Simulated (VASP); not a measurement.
Level of theory: PBE GGA, VASP's PBE PAW potentials (set 64) (plane waves; VASP 6.6.1).

VASP input:

### POSCAR
```
K2S
1
    0.0000000000     3.7985010000     3.7985010000
    3.7985010000     0.0000000000     3.7985010000
    3.7985010000     3.7985010000     0.0000000000
K S
2 1
Direct
  0.7500000000   0.7500000000   0.7500000000
  0.2500000000   0.2500000000   0.2500000000
  0.0000000000   0.0000000000   0.0000000000
```

### KPOINTS
```
Automatic mesh
0
Gamma
5 5 5
0 0 0
```

INCAR:
```
NELM  =  100
ALGO  =  Normal
LREAL  =  F   # projection in real space or not
PREC  =  Accurate
EDIFF  =  1E-6   # SCF stop (eV)
GGA  =  PE   # PBE
ISMEAR  =  -1
LCHARG  =  F
ISIF  =  2   # forces and stress, cell fixed
LWAVE  =  F
SYSTEM  =  K2S
LASPH  =  T
SIGMA  =  0.01   # width (eV)
ENCUT  =  300
```

POTCAR, in this order: K_sv S (PBE.64 set). Program: vasp_std.

The resulting files:

**OSZICAR**
```
       N       E                     dE             d eps       ncg     rms          rms(c)
DAV:   1     0.112814743645E+03    0.11281E+03   -0.84859E+03   328   0.840E+02
DAV:   2    -0.223683282607E+01   -0.11505E+03   -0.11266E+03   384   0.261E+02
DAV:   3    -0.107230903439E+02   -0.84863E+01   -0.84722E+01   584   0.565E+01
DAV:   4    -0.108770585176E+02   -0.15397E+00   -0.15395E+00   440   0.728E+00
DAV:   5    -0.108824336508E+02   -0.53751E-02   -0.53748E-02   520   0.967E-01    0.509E+00
DAV:   6    -0.947134922912E+01    0.14111E+01   -0.44462E+00   424   0.842E+00    0.451E+00
DAV:   7    -0.938873817476E+01    0.82611E-01   -0.10148E+00   432   0.359E+00    0.339E+00
DAV:   8    -0.940431255305E+01   -0.15574E-01   -0.20106E-01   376   0.190E+00    0.593E-01
DAV:   9    -0.939911310839E+01    0.51994E-02   -0.59857E-02   408   0.792E-01    0.549E-01
DAV:  10    -0.940481085938E+01   -0.56978E-02   -0.76167E-03   336   0.381E-01    0.734E-02
DAV:  11    -0.940512468384E+01   -0.31382E-03   -0.22698E-03   448   0.154E-01    0.430E-02
DAV:  12    -0.940541421078E+01   -0.28953E-03   -0.85433E-04   360   0.105E-01    0.442E-02
DAV:  13    -0.940541227947E+01    0.19313E-05   -0.28263E-05   384   0.191E-02    0.170E-02
DAV:  14    -0.940541111718E+01    0.11623E-05   -0.13873E-05   304   0.122E-02    0.450E-03
DAV:  15    -0.940541116323E+01   -0.46052E-07   -0.65368E-07   376   0.398E-03
   1 F= -.94054112E+01 E0= -.94054112E+01  d E =-.639200E-15
```

**OUTCAR**
```
------------------------ aborting loop because EDIFF is reached ----------------------------------------
  FORCE on cell =-STRESS in cart. coord.  units (eV):
  Direction    XX          YY          ZZ          XY          YZ          ZX
  --------------------------------------------------------------------------------------
  Total       -0.7228358     -0.7228358     -0.7228358      0.0000000      0.0000000     -0.0000000
  in kB      -10.5653414    -10.5653414    -10.5653414      0.0000000      0.0000000     -0.0000000
  external PRESSURE =     -10.5653414 kB  Pullay stress =       0.0000000 kB
  volume of cell :      109.61
      direct lattice vectors                 reciprocal lattice vectors
     0.000000000  3.798501000  3.798501000    -0.131630872  0.131630872  0.131630872
     3.798501000  0.000000000  3.798501000     0.131630872 -0.131630872  0.131630872
     3.798501000  3.798501000  0.000000000     0.131630872  0.131630872 -0.131630872
  FREE ENERGIE OF THE ION-ELECTRON SYSTEM (eV)
  ---------------------------------------------------
  free  energy   TOTEN  =        -9.4054111632 eV

  energy  without entropy=       -9.4054111632  energy(sigma->0) =       -9.40541116
```
(Selected blocks of OUTCAR.)

At this cut-off the stress carries a Pulay error, which pulls relaxed volumes low.

The structure comes from a computed database's K2S entry; how it stands against other phases isn't given here. The cell was not relaxed at this level.
